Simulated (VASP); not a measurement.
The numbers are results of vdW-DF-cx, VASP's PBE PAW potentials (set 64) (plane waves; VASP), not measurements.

VASP input:

**KPOINTS**
```
k-points along high-symmetry lines
15
Line-mode
Reciprocal
  0.000000   0.000000   0.000000 ! GAMMA
  0.500000  -0.500000   0.500000 ! H

  0.500000  -0.500000   0.500000 ! H
  0.000000   0.000000   0.500000 ! N

  0.000000   0.000000   0.500000 ! N
  0.000000   0.000000   0.000000 ! GAMMA

  0.000000   0.000000   0.000000 ! GAMMA
  0.250000   0.250000   0.250000 ! P

  0.250000   0.250000   0.250000 ! P
  0.500000  -0.500000   0.500000 ! H

  0.250000   0.250000   0.250000 ! P
  0.000000   0.000000   0.500000 ! N
```

### INCAR
```
# general
SYSTEM   = Mo
PREC     = Accurate
ENCUT    = 520
LREAL    = .FALSE.
LASPH    = .TRUE.
ICHARG   = 11

# electronic loop
EDIFF    = 1E-7
NELM     = 100
ALGO     = Normal
LMAXMIX  = 4

# smearing
ISMEAR   = 0
SIGMA    = 0.05

# functional
GGA      = CX
LUSE_VDW = .TRUE.
AGGAC    = 0.0

# output
LWAVE    = .FALSE.
LCHARG   = .FALSE.
LORBIT   = 11
```

File POSCAR:
```
Mo
1
   -1.5688089666     1.5688089666     1.5688089666
    1.5688089666    -1.5688089666     1.5688089666
    1.5688089666     1.5688089666    -1.5688089666
Mo
1
Direct
  0.0000000000   0.0000000000   0.0000000000
```

POTCAR, in this order: Mo_sv (PBE.64 set). Program: vasp_std. Read from the step before: CHGCAR.

What VASP printed:

File OSZICAR:
```
       N       E                     dE             d eps       ncg     rms          rms(c)
DAV:   1     0.943056156115E+02    0.94306E+02   -0.84522E+03  1996   0.132E+03
DAV:   2    -0.790334828702E+01   -0.10221E+03   -0.98446E+02  2151   0.342E+02
DAV:   3    -0.916773118731E+01   -0.12644E+01   -0.12517E+01  2189   0.381E+01
DAV:   4    -0.917133375850E+01   -0.36026E-02   -0.36023E-02  2236   0.239E+00
DAV:   5    -0.917135440224E+01   -0.20644E-04   -0.20641E-04  2231   0.173E-01
DAV:   6    -0.917135466431E+01   -0.26207E-06   -0.26149E-06  2271   0.175E-02
DAV:   7    -0.917135466705E+01   -0.27380E-08   -0.46047E-08  1917   0.188E-03
   1 F= -.91713547E+01 E0= -.91711227E+01  d E =-.463972E-03
```

OUTCAR:
```
 val. band max:       13.0263674886   @ k =   0.0000   0.0000   0.3929

 cond. band min:      13.1102787786   @ k =   0.1071  -0.1071   0.1071



 k-point     1 :       0.0000    0.0000    0.0000
  band No.  band energies     occupation
      1     -48.5334      2.00000
      2     -21.8014      2.00000
      3     -21.8014      2.00000
      4     -21.8014      2.00000
      5       5.3873      2.00000
      6      11.2761      2.00000
      7      11.2761      2.00000
      8      11.2761      2.00000
      9      14.3486      0.00000
     10      14.3486      0.00000
     11      27.5366      0.00000

 k-point     2 :       0.0357   -0.0357    0.0357
  band No.  band energies     occupation
      1     -48.5266      2.00000
      2     -21.8288      2.00000
      3     -21.8135      2.00000
      4     -21.8135      2.00000
      5       5.5031      2.00000
      6      11.2682      2.00000
      7      11.2682      2.00000
      8      11.3265      2.00000
      9      14.1924      0.00000
     10      14.4026      0.00000
     11      27.6764      0.00000

 k-point     3 :       0.0714   -0.0714    0.0714
  band No.  band energies     occupation
      1     -48.5065      2.00000
      2     -21.9071      2.00000
      3     -21.8493      2.00000
      4     -21.8493      2.00000
      5       5.8403      2.00000
      6      11.2535      2.00000
      7      11.2535      2.00000
      8      11.4767      2.00000
      9      13.7547      0.00000
     10      14.5594      0.00000
     11      28.0645      0.00000

 k-point     4 :       0.1071   -0.1071    0.1071
  band No.  band energies     occupation
      1     -48.4746      2.00000
      2     -22.0255      2.00000
      3     -21.9073      2.00000
      4     -21.9073      2.00000
      5       6.3683      2.00000
      6      11.2565      2.00000
      7      11.2565      2.00000
      8      11.7241      2.00000
      9      13.1103      0.19711
     10      14.8026      0.00000
...
```

The density is held fixed in this step, so its total energy and stress have no physical meaning.

Mo is a metal: band 9 crosses the Fermi level, and the printed band edges are only the sampled levels on either side of it, not the edges of a gap. The Fermi level and occupations here come from the points on the path alone, so take the Fermi level from the self-consistent run on a full mesh.

The compound is Mo in the bcc structure. It was relaxed first.
